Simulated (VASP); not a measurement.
Here is the system:

```xyz
20
Lattice="6.4213 0.0000 0.0000 -3.2107 5.5610 0.0000 0.0000 0.0000 14.9050" Properties=species:S:1:pos:R:3 pbc="T T T"
Sc     0.0000     0.0000     3.7262
Sc     0.0000     0.0000    11.1787
Ag     0.0000     3.7074    11.1787
Ag     3.2107     1.8537     3.7262
P      3.2107     1.8537    10.0720
P      0.0000     3.7074     4.8329
P      3.2107     1.8537    12.2854
P      0.0000     3.7074     2.6196
Se     2.0785     3.8674     1.9834
Se     1.1322     1.6936    12.9216
Se    -1.1779     5.4273     1.9834
Se     4.3885     0.1337    12.9216
Se    -0.9006     1.8273     1.9834
Se     4.1113     3.7337    12.9216
Se     0.9006     1.8273     5.4691
Se     2.3100     3.7337     9.4359
Se    -2.0785     3.8674     5.4691
Se     5.2891     1.6936     9.4359
Se     1.1779     5.4273     5.4691
Se     2.0328     0.1337     9.4359
```

Level of theory: PBEsol GGA, VASP's PBE PAW potentials (set 64) (plane waves; VASP). Numerical set-up: LREAL = Auto, 300 eV cut-off, 3×3×2 Γ-centred mesh, Fermi-Dirac smearing of 0.050 eV, potentials Sc_sv Ag P Se.

At this cut-off the stress carries a Pulay error, which pulls relaxed volumes low. Energy and stress use the plane-wave basis of the starting cell.

**Question.** The ions, cell shape and volume are relaxed. What does this cell relax into?

**Answer.** 
```xyz
20
Lattice="6.3926 0.0000 0.0000 -3.1963 5.5362 0.0000 0.0000 0.0000 13.4342" Properties=species:S:1:pos:R:3 pbc="T T T"
Sc     0.0000     0.0000     3.3586
Sc     0.0000     0.0000    10.0757
Ag     0.0000     3.6908    10.0757
Ag     3.1963     1.8454     3.3586
P      3.1963     1.8454     8.9581
P      0.0000     3.6908     4.4761
P      3.1963     1.8454    11.1933
P      0.0000     3.6908     2.2410
Se     2.1038     3.8182     1.5976
Se     1.0926     1.7179    11.8366
Se    -1.1623     5.4490     1.5976
Se     4.3586     0.0872    11.8366
Se    -0.9415     1.8052     1.5976
Se     4.1378     3.7310    11.8366
Se     0.9415     1.8052     5.1195
Se     2.2548     3.7310     8.3147
Se    -2.1038     3.8182     5.1195
Se     5.3001     1.7179     8.3147
Se     1.1623     5.4490     5.1195
Se     2.0341     0.0872     8.3147
```
Space group P-31c (163), at a tolerance of 0.03 Å.

**Question.** How do energy and volume change from the first to the last step?

**Answer.** The energy (σ→0) changes by -12.2 meV/atom and the volume by -10.7 %, in 37 ionic steps.

The structure comes from a computed database's AgScP2Se6 entry; how it stands against other phases isn't given here. This run relaxes it. Symmetry was kept, so distortions that lower it aren't found. The run is one of a series of settings (EDIFFG = -0.01, IBRION = 2, ISIF = 3, NSW = 50 against the base run), some of them coarse on purpose.
